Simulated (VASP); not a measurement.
# MgSnO2 (C2/c) in VASP: density of states with PBE

Aim: the density of states of MgSnO2 with PBE.

Everything below comes from runs of VASP 6.6.1. Logs are shortened: lines on timing, memory, paths and dates and some standing lists are left out, and cuts for length are marked.

## (1) Starting point

Symmetry: C2/c, No. 15, monoclinic system. The conventional cell has a = 7.801 Å, b = 7.565 Å, c = 5.563 Å, α = 90.00°, β = 127.15°, γ = 90.00°. Mg (site symmetry 2) has 4 O at 1.96 to 2.06 Å as nearest neighbours. Around Sn (site symmetry 2) lie 4 O at 2.13 to 2.45 Å. O (site symmetry 1) has 2 Mg at 1.96 to 2.06 Å and 1 Sn at 2.13 Å as nearest neighbours.

The cell was built by a generator and needn't be a form met in nature.

## (2) Density of states, PBE

The input, POSCAR:

```
MgSnO2
1.0
    3.9006110000     -3.7823000000      0.0000000000
    3.9006110000      3.7823000000      0.0000000000
   -3.3594880000      0.0000000000      4.4338140000
Mg Sn O
2 2 4
Direct
    0.5447560000      0.4552440000      0.2500000000
    0.4552440000      0.5447560000      0.7500000000
    0.8654460000      0.1345540000      0.7500000000
    0.1345540000      0.8654460000      0.2500000000
    0.2205120000      0.5287410000      0.9318340000
    0.4712590000      0.7794880000      0.5681660000
    0.5287410000      0.2205120000      0.4318340000
    0.7794880000      0.4712590000      0.0681660000
```

The input, INCAR.step1:

```
  PREC = Accurate
  ENCUT = 520
  EDIFF = 1E-6
  ISMEAR = 0
  SIGMA = 0.03
  LREAL = F
  LASPH = T
  NELM = 60
  ALGO = Fast
  ISIF = 2
  LWAVE = F
  LCHARG = T
  GGA = PE
  KPAR = 4
```

The input, KPOINTS.step1:

```
regular mesh
0
Gamma
  6 6 6
```

The input, INCAR.step2:

```
  PREC = Accurate
  ENCUT = 520
  EDIFF = 1E-6
  ISMEAR = -5
  SIGMA = 0.03
  LREAL = F
  LASPH = T
  NELM = 60
  ALGO = Fast
  ISIF = 2
  LWAVE = F
  LCHARG = F
  GGA = PE
  LORBIT = 11
  KPAR = 4
  NEDOS = 2001
  ICHARG = 11
```

The input, KPOINTS.step2:

```
regular mesh
0
Gamma
  9 9 9
```

Potentials or basis: VASP PAW PBE potentials, release 64 (Mg, Sn_d, O).

Command:

```sh
cat potpaw_PBE.64/Mg/POTCAR potpaw_PBE.64/Sn_d/POTCAR potpaw_PBE.64/O/POTCAR > POTCAR
cp INCAR.step1 INCAR
cp KPOINTS.step1 KPOINTS
mpirun -np 4 vasp_std > vasp.out
cp INCAR.step2 INCAR
cp KPOINTS.step2 KPOINTS
mpirun -np 4 vasp_std > vasp.out
```

OUTCAR:

```text
PREC = Accurate
   ENCUT = 520
   EDIFF = 1E-6
   ISMEAR = -5
   LREAL = F
   LASPH = T
   NELM = 60
   ISIF = 2
   GGA = PE
   LORBIT = 11
   ICHARG = 11

 ion  position               nearest neighbor table
   1  0.545  0.455  0.250-   7 1.96   8 1.96   5 2.06   6 2.06   2 2.86   2 2.86   4 3.10   3 3.42
                             3 3.42   3 3.69   3 3.69
   2  0.455  0.545  0.750-   5 1.96   6 1.96   7 2.06   8 2.06   1 2.86   1 2.86   3 3.10   4 3.42
                             4 3.42   4 3.69   4 3.69
   3  0.865  0.135  0.750-   7 2.13   8 2.13   5 2.45   6 2.45   2 3.10   1 3.42   1 3.42   4 3.45
                             4 3.45   4 3.59   4 3.59   1 3.69   1 3.69
   4  0.135  0.865  0.250-   5 2.13   6 2.13   7 2.45   8 2.45   1 3.10   2 3.42   2 3.42   3 3.45
                             3 3.45   3 3.59   3 3.59   2 3.69   2 3.69
   5  0.221  0.529  0.932-   2 1.96   1 2.06   4 2.13   3 2.45
   6  0.471  0.779  0.568-   2 1.96   1 2.06   4 2.13   3 2.45
   7  0.529  0.221  0.432-   1 1.96   2 2.06   3 2.13   4 2.45
   8  0.779  0.471  0.068-   1 1.96   2 2.06   3 2.13   4 2.45

  LATTYP: Found a base centered monoclinic cell.
 ALAT       =     7.8012220000
 B/A-ratio  =     0.9696685981
 C/A-ratio  =     0.7130691831
 COS(beta)  =    -0.6039191338

  Lattice vectors:

 A1 = (   3.9006110000,  -3.7823000000,   0.0000000000)
 A2 = (   3.9006110000,   3.7823000000,   0.0000000000)
 A3 = (  -3.3594880000,   0.0000000000,   4.4338140000)

Analysis of symmetry for initial positions (statically):
=====================================================================
 Subroutine PRICEL returns:
 Original cell was already a primitive cell.

 Routine SETGRP: Setting up the symmetry group for a
 base centered monoclinic supercell.

 Subroutine GETGRP returns: Found  4 space group operations
 (whereof  2 operations were pure point group operations)
 out of a pool of  4 trial point group operations.

The static configuration has the point symmetry S_2 .
 The point group associated with its full space group is C_2h.

Analysis of symmetry for dynamics (positions and initial velocities):
=====================================================================
 Subroutine PRICEL returns:
 Original cell was already a primitive cell.

 Routine SETGRP: Setting up the symmetry group for a
 base centered monoclinic supercell.

 Subroutine GETGRP returns: Found  4 space group operations
 (whereof  2 operations were pure point group operations)
 out of a pool of  4 trial point group operations.

The dynamic configuration has the point symmetry S_2 .
 The point group associated with its full space group is C_2h.

 Subroutine INISYM returns: Found  4 space group operations
 (whereof  2 operations are pure point group operations),
 and found     1 'primitive' translations

----------------------------------------------------------------------------------------

                                     Primitive cell

  volume of cell :     130.8266

  direct lattice vectors                    reciprocal lattice vectors
     3.900611000 -3.782300000  0.000000000     0.128185046 -0.132194696  0.097125437
     3.900611000  3.782300000  0.000000000     0.128185046  0.132194696  0.097125437
    -3.359488000  0.000000000  4.433814000     0.000000000  0.000000000  0.225539457

  length of vectors
     5.433282568  5.433282568  5.562810999     0.208183079  0.208183079  0.225539457

  position of ions in fractional coordinates (direct lattice)
     0.544756000  0.455244000  0.250000000
     0.455244000  0.544756000  0.750000000
     0.865446000  0.134554000  0.750000000
     0.134554000  0.865446000  0.250000000
     0.220512000  0.528741000  0.931834000
     0.471259000  0.779488000  0.568166000
     0.528741000  0.220512000  0.431834000
     0.779488000  0.471259000  0.068166000

  ion indices of the primitive-cell ions
   primitive index   ion index
                 1           1
                 2           2
                 3           3
                 4           4
                 5           5
                 6           6
                 7           7
                 8           8

----------------------------------------------------------------------------------------

 KPOINTS: regular mesh

Automatic generation of k-mesh.
 Grid dimensions read from file:
 generate k-points for:    9    9    9

 Generating k-lattice:

  Cartesian coordinates                     Fractional coordinates (reciprocal lattice)
     0.014242783 -0.014688300  0.010791715     0.111111111  0.000000000  0.000000000
     0.014242783  0.014688300  0.010791715     0.000000000  0.111111111  0.000000000
     0.000000000  0.000000000  0.025059940     0.000000000  0.000000000  0.111111111

  Length of vectors
     0.023131453  0.023131453  0.025059940

  Shift w.r.t. Gamma in fractional coordinates (k-lattice)
     0.000000000  0.000000000  0.000000000

 TETIRR: Found   1097 inequivalent tetrahedra from     4374

 Subroutine IBZKPT returns following result:
 ===========================================

 Found    205 irreducible k-points:

 Following reciprocal coordinates:
            Coordinates               Weight
  0.000000  0.000000  0.000000      1.000000
  0.111111 -0.000000  0.000000      4.000000
  0.222222 -0.000000 -0.000000      4.000000
  0.333333  0.000000  0.000000      4.000000
  0.444444 -0.000000 -0.000000      4.000000
  0.111111  0.111111  0.000000      2.000000
[... 16 lines left out ...]
 -0.333333  0.333333  0.000000      2.000000
  0.444444  0.444444 -0.000000      2.000000
 [... further k-points ...]
   k-points           NKPTS =    205   k-points in BZ     NKDIM =    205   number of bands    NBANDS=     33
   number of dos      NEDOS =   2001   number of ions     NIONS =      8
   total plane-waves  NPLWV =  67200
   dimension x,y,z NGX =    40 NGY =   40 NGZ =   42
   dimension x,y,z NGXF=    80 NGYF=   80 NGZF=   84
   ions per type =               2   2   4
   NGX,Y,Z   is equivalent  to a cutoff of  12.24, 12.24, 12.55 a.u.
   NGXF,Y,Z  is equivalent  to a cutoff of  24.48, 24.48, 25.10 a.u.
 SYSTEM =  unknown system
   PREC   = accura    normal or accurate (medium, high low for compatibility)
   ISTART =      0    job   : 0-new  1-cont  2-samecut
   ICHARG =     11    charge: 1-file 2-atom 10-const
   ISPIN  =      1    spin polarized calculation?
   LNONCOLLINEAR =      F non collinear calculations
   LSORBIT =      F    spin-orbit coupling
   LASPH  =      T    aspherical Exc in radial PAW
   ENCUT  =  520.0 eV  38.22 Ry    6.18 a.u.  10.10 10.10 10.34*2*pi/ulx,y,z
   NELM   =     60;   NELMIN=  2; NELMDL=  0     # of ELM steps
   EDIFF  = 0.1E-05   stopping-criterion for ELM
   LREAL  =      F    real-space projection
   EDIFFG = 0.1E-04   stopping-criterion for IOM
   NSW    =      0    number of steps for IOM
   IBRION =     -1    ionic relax: 0-MD 1-quasi-New 2-CG
   NFREE  =      0    steps in history (QN), initial steepest desc. (CG)
   ISIF   =      2    stress and relaxation
   ISYM   =      2    0-nonsym 1-usesym 2-fastsym
   POTIM  = 0.5000    time-step for ionic-motion
   TEBEG  =    0.0;   TEEND  =   0.0 temperature during run
   PSTRESS=    0.0 pullay stress
   NELECT =      56.0000    total number of electrons
   NUPDOWN=      -1.0000    fix difference up-down
   EMIN   =  10.00;   EMAX   =-10.00  energy-range for DOS
   EFERMI =   0.00;   METHOD = LEGACY
   ISMEAR =    -5;   SIGMA  =   0.03  broadening in eV -4-tet -1-fermi 0-gaus
   EFERMI_NEDOS =   21; number of points for ismear=-14 and -15
   IALGO  =     68    algorithm
   IMIX   =      4    mixing-type and parameters
     AMIX     =   0.40;   BMIX     =  1.00
     AMIX_MAG =   1.60;   BMIX_MAG =  1.00
  volume/ion in A,a.u.               =      16.35       110.36
  Fermi-wavevector in a.u.,A,eV,Ry     =   1.233783  2.331512 20.711070  1.522221
  Thomas-Fermi vector in A             =   2.368500
   LORBIT       =     11    0 simple, 1 ext, 2 COOP (PROOUT), +10 PAW based schemes
   GGA     = PE    functional components
   LHFCALC =     F    Hartree Fock is set to
   AEXX    =    0.0000 exact exchange contribution
   IVDW    =     0    specifies the selected vdW correction
   LEPSILON=     F    determine dielectric tensor
   LRPA    =     F    only Hartree local field effects (RPA)
 non-spin polarized calculation
 RMM-DIIS sequential band-by-band and
 Fermi weights with tetrahedron method with Bloechl corrections
  energy-cutoff  :      520.00
  volume of cell :      130.83
 maximum number of plane-waves:      3552

 number of electron      55.9999996 magnetization

 Free energy of the ion-electron system (eV)
  ---------------------------------------------------
  ext. energy  EPLUGINS =         0.00000000
  ---------------------------------------------------
  free energy    TOTEN  =       -45.14033296 eV

  energy without entropy =      -45.14033296  energy(sigma->0) =      -45.14033296

 E-fermi :   4.2386     XC(G=0):  -9.4321

 val. band max:        4.2332246213   @ k =  -0.1111   0.1111   0.0000
 cond. band min:       5.3408654043   @ k =  -0.4444   0.4444   0.0000
 fundamental gap:      1.1076407830
 Fermi energy:         4.2385909628

 k-point     1 :       0.0000    0.0000    0.0000
  band No.  band energies     occupation
      1     -16.7990      2.00000
      2     -16.7803      2.00000
      3     -16.6978      2.00000
      4     -16.6550      2.00000
      5     -16.6121      2.00000
      6     -16.5861      2.00000
[... 25 lines left out ...]
     32       8.8970      0.00000
     33       9.8428      0.00000

 k-point     2 :       0.1111   -0.0000    0.0000
  band No.  band energies     occupation
      1     -16.8118      2.00000
      2     -16.7617      2.00000
      3     -16.7118      2.00000
      4     -16.6470      2.00000
      5     -16.6121      2.00000
      6     -16.5871      2.00000
[... 25 lines left out ...]
     32       9.3921      0.00000
     33       9.6477      0.00000

 k-point     3 :       0.2222   -0.0000   -0.0000
  band No.  band energies     occupation
      1     -16.8226      2.00000
      2     -16.7441      2.00000
      3     -16.7274      2.00000
      4     -16.6387      2.00000
      5     -16.6138      2.00000
      6     -16.5869      2.00000
[... 25 lines left out ...]
     32       9.1861      0.00000
     33       9.7770      0.00000

 k-point     4 :       0.3333    0.0000    0.0000
  band No.  band energies     occupation
      1     -16.8240      2.00000
      2     -16.7688      2.00000
      3     -16.7011      2.00000
      4     -16.6401      2.00000
      5     -16.6172      2.00000
      6     -16.5836      2.00000
[... 673 lines left out ...]
     32       8.9793      0.00000
     33       9.4369      0.00000

 k-point    23 :      -0.3333    0.3333    0.0000
  band No.  band energies     occupation
      1     -16.8077      2.00000
      2     -16.7564      2.00000
      3     -16.7236      2.00000
      4     -16.6438      2.00000
      5     -16.6215      2.00000
      6     -16.5912      2.00000
[... 25 lines left out ...]
     32       9.1687      0.00000
     33       9.2486      0.00000

 k-point    24 :       0.4444    0.4444   -0.0000
  band No.  band energies     occupation
      1     -16.8120      2.00000
      2     -16.7556      2.00000
      3     -16.7236      2.00000
      4     -16.6465      2.00000
      5     -16.6103      2.00000
      6     -16.6003      2.00000
[... 25 lines left out ...]
     32       8.7922      0.00000
     33       9.5333      0.00000

 [... further k-points ...]

------------------------ aborting loop because EDIFF is reached ----------------------------------------

  FORCE on cell =-STRESS in cart. coord.  units (eV):
  Direction    XX          YY          ZZ          XY          YZ          ZX
  --------------------------------------------------------------------------------------
  -------------------------------------------------------------------------------------
  Total        0.0188687      0.3164164      0.1843579      0.0000000      0.0000000      0.0429776
  in kB        0.2310770      3.8750165      2.2577519      0.0000000      0.0000000      0.5263281
  external PRESSURE =       2.1212818 kB  Pullay stress =       0.0000000 kB

 VOLUME and BASIS-vectors are now :
 -----------------------------------------------------------------------------
  energy-cutoff  :      520.00
  volume of cell :      130.83
      direct lattice vectors                 reciprocal lattice vectors
     3.900611000 -3.782300000  0.000000000     0.128185046 -0.132194696  0.097125437
     3.900611000  3.782300000  0.000000000     0.128185046  0.132194696  0.097125437
    -3.359488000  0.000000000  4.433814000     0.000000000  0.000000000  0.225539457

 POSITION                                       TOTAL-FORCE (eV/Angst)
 -----------------------------------------------------------------------------------
      3.06074     -0.33856      1.10845         0.000000      0.006996     -0.000000
      1.38099      0.33856      3.32536         0.000000     -0.006996     -0.000000
      1.38099     -2.76445      3.32536         0.000000      0.007027     -0.000000
      3.06074      2.76445      1.10845         0.000000     -0.007027     -0.000000
     -0.20794      1.16581      4.13158        -0.003034     -0.004589      0.005736
      2.96993      1.16581      2.51914         0.003034     -0.004589     -0.005736
      1.47180     -1.16581      1.91467        -0.003034      0.004589      0.005736
      4.64967     -1.16581      0.30224         0.003034      0.004589     -0.005736
 -----------------------------------------------------------------------------------
    total drift:                               -0.000000     -0.000000      0.000000

  FREE ENERGIE OF THE ION-ELECTRON SYSTEM (eV)
  ---------------------------------------------------
  free  energy   TOTEN  =       -45.1403329579 eV

  energy  without entropy=      -45.1403329579  energy(sigma->0) =      -45.14033296

 total charge

# of ion       s       p       d       tot
------------------------------------------
    1        0.160   0.172   0.070   0.401
    2        0.160   0.172   0.070   0.401
    3        1.264   0.795  10.072  12.131
    4        1.264   0.795  10.072  12.131
    5        1.562   3.465   0.000   5.026
    6        1.562   3.465   0.000   5.026
    7        1.562   3.465   0.000   5.026
    8        1.562   3.465   0.000   5.026
--------------------------------------------------
tot          9.093  15.794  20.284  45.171
```

It took 3.5 min on 4 MPI ranks of Intel Xeon Platinum 8559C (Emerald Rapids), shared host; peak memory 0.81 GiB.

Results:

```
Valence electrons inside the program's atomic spheres : Mg 0.40; Sn 12.13; O 5.03
```

States per cell in windows of 0.5 eV (zero at the valence-band top; states under -8 eV left out):
| from (eV) | total | O5_p | O6_p | O7_p | O8_p | Sn3_p | Sn4_p |
| --- | --- | --- | --- | --- | --- | --- | --- |
| -8.0 | 0.46 | 0.02 | 0.02 | 0.02 | 0.02 | 0.00 | 0.00 |
| -7.5 | 1.53 | 0.08 | 0.08 | 0.08 | 0.08 | 0.00 | 0.00 |
| -7.0 | 1.73 | 0.12 | 0.12 | 0.12 | 0.12 | 0.01 | 0.01 |
| -6.5 | 0.27 | 0.02 | 0.02 | 0.02 | 0.02 | 0.00 | 0.00 |
| -6.0 | 0.00 | 0.00 | 0.00 | 0.00 | 0.00 | 0.00 | 0.00 |
| -5.5 | 1.46 | 0.16 | 0.16 | 0.16 | 0.16 | 0.07 | 0.07 |
| -5.0 | 2.24 | 0.25 | 0.25 | 0.25 | 0.25 | 0.10 | 0.10 |
| -4.5 | 2.88 | 0.35 | 0.35 | 0.35 | 0.35 | 0.10 | 0.10 |
| -4.0 | 3.69 | 0.49 | 0.49 | 0.49 | 0.49 | 0.12 | 0.12 |
| -3.5 | 3.08 | 0.45 | 0.45 | 0.45 | 0.45 | 0.07 | 0.07 |
| -3.0 | 4.07 | 0.65 | 0.65 | 0.65 | 0.65 | 0.04 | 0.04 |
| -2.5 | 2.45 | 0.41 | 0.41 | 0.41 | 0.41 | 0.02 | 0.02 |
| -2.0 | 1.20 | 0.15 | 0.15 | 0.15 | 0.15 | 0.04 | 0.04 |
| -1.5 | 0.92 | 0.10 | 0.10 | 0.10 | 0.10 | 0.05 | 0.05 |
| -1.0 | 0.91 | 0.08 | 0.08 | 0.08 | 0.08 | 0.05 | 0.05 |
| -0.5 | 0.86 | 0.07 | 0.07 | 0.07 | 0.07 | 0.05 | 0.05 |
| 0.0 | 0.00 | 0.00 | 0.00 | 0.00 | 0.00 | 0.00 | 0.00 |
| 0.5 | 0.00 | 0.00 | 0.00 | 0.00 | 0.00 | 0.00 | 0.00 |
| 1.0 | 0.06 | 0.00 | 0.00 | 0.00 | 0.00 | 0.01 | 0.01 |
| 1.5 | 0.50 | 0.02 | 0.02 | 0.02 | 0.02 | 0.06 | 0.06 |
| 2.0 | 0.90 | 0.03 | 0.03 | 0.03 | 0.03 | 0.09 | 0.09 |
| 2.5 | 1.19 | 0.04 | 0.04 | 0.04 | 0.04 | 0.11 | 0.11 |
| 3.0 | 1.13 | 0.04 | 0.04 | 0.04 | 0.04 | 0.11 | 0.11 |
| 3.5 | 0.96 | 0.03 | 0.03 | 0.03 | 0.03 | 0.09 | 0.09 |
| 4.0 | 1.33 | 0.05 | 0.05 | 0.05 | 0.05 | 0.13 | 0.13 |
| 4.5 | 1.66 | 0.07 | 0.07 | 0.07 | 0.07 | 0.17 | 0.17 |
| 5.0 | 1.20 | 0.05 | 0.05 | 0.05 | 0.05 | 0.13 | 0.13 |
| 5.5 | 0.94 | 0.03 | 0.03 | 0.03 | 0.03 | 0.10 | 0.10 |
| 6.0 | 0.09 | 0.00 | 0.00 | 0.00 | 0.00 | 0.01 | 0.01 |
| 6.5 | 0.00 | 0.00 | 0.00 | 0.00 | 0.00 | 0.00 | 0.00 |
